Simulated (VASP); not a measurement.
Consider the following.

```
CELL_PARAMETERS angstrom
      0.00000     1.72881     1.72881
      1.72881     0.00000     1.72881
      1.72881     1.72881     0.00000
ATOMIC_POSITIONS crystal
  Ni 0.00000 0.00000 0.00000
```
Starting moments (μB, in the order of the record's atoms Ni): 0.6.

Level of theory: PBEsol GGA, VASP's PBE PAW potentials (set 64) (plane waves; VASP 6.6.1). Numerical set-up: 480 eV cut-off, 22×22×22 Γ-centred mesh, first-order Methfessel-Paxton smearing of 0.10 eV, potentials Ni.

Each row applies one change to this cell, which was relaxed at other settings and keeps the small stress of the first row; at a fixed cut-off the stress holds a Pulay part, so it need not integrate to ΔE exactly. Stress is in GPa, positive when the cell is compressed.

| change | ΔE (meV/atom) | σxx | σyy | σzz | largest shear component, with its sign (GPa) | largest force (eV/Å) | moment (μB) |
|---|---|---|---|---|---|---|---|
| none | 0.0 | 1.06 | 1.06 | 1.06 | 0.00 | 0.000 | 0.64 |
| biaxial strain of +0.5 % in the xy plane | 0.1 | -1.43 | -1.43 | -0.76 | 0.00 | 0.000 | 0.64 |
| biaxial strain of -0.5 % in the xy plane | 1.6 | 3.70 | 3.70 | 2.98 | 0.00 | 0.000 | 0.64 |
| biaxial strain of +1.0 % in the xy plane | 1.8 | -3.79 | -3.79 | -2.50 | 0.00 | 0.000 | 0.64 |
| biaxial strain of -1.0 % in the xy plane | 4.8 | 6.49 | 6.49 | 4.99 | 0.00 | 0.000 | 0.64 |
| biaxial strain of +1.5 % in the xy plane | ___ | ___ | ___ | ___ | ___ | ___ | ___ |
| biaxial strain of -1.5 % in the xy plane | 9.9 | 9.42 | 9.42 | 7.10 | 0.00 | 0.000 | 0.64 |
| biaxial strain of +2.0 % in the xy plane | 9.6 | -8.11 | -8.11 | -5.74 | 0.00 | 0.000 | 0.64 |
| biaxial strain of -2.0 % in the xy plane | 16.9 | 12.51 | 12.51 | 9.32 | 0.00 | 0.000 | 0.63 |
| biaxial strain of +2.5 % in the xy plane | 15.6 | -10.09 | -10.09 | -7.25 | 0.00 | 0.000 | 0.64 |
| biaxial strain of -2.5 % in the xy plane | ___ | ___ | ___ | ___ | ___ | ___ | ___ |
| biaxial strain of +3.0 % in the xy plane | 22.9 | -11.94 | -11.94 | -8.69 | 0.00 | 0.000 | 0.64 |
| biaxial strain of -3.0 % in the xy plane | 36.8 | 19.18 | 19.18 | 14.12 | 0.00 | 0.000 | 0.62 |

Problem. What belongs in the gaps?

Solution. 
- biaxial strain of -2.5 % in the xy plane, ΔE (meV/atom): 25.9
- biaxial strain of -2.5 % in the xy plane, σxx: 15.76
- biaxial strain of -2.5 % in the xy plane, σyy: 15.76
- biaxial strain of -2.5 % in the xy plane, σzz: 11.66
- biaxial strain of -2.5 % in the xy plane, largest shear component, with its sign (GPa): 0.00
- biaxial strain of -2.5 % in the xy plane, largest force (eV/Å): 0.000
- biaxial strain of -2.5 % in the xy plane, moment (μB): 0.62
- biaxial strain of +1.5 % in the xy plane, ΔE (meV/atom): 5.0
- biaxial strain of +1.5 % in the xy plane, σxx: -6.01
- biaxial strain of +1.5 % in the xy plane, σyy: -6.01
- biaxial strain of +1.5 % in the xy plane, σzz: -4.16
- biaxial strain of +1.5 % in the xy plane, largest shear component, with its sign (GPa): 0.00
- biaxial strain of +1.5 % in the xy plane, largest force (eV/Å): 0.000
- biaxial strain of +1.5 % in the xy plane, moment (μB): 0.64

Failed runs are left out, and for metals the shear rows, which the mesh's noise covers.

The compound is Ni in the fcc structure. The spin order is the one that the start imposed; others were not tried in this run.
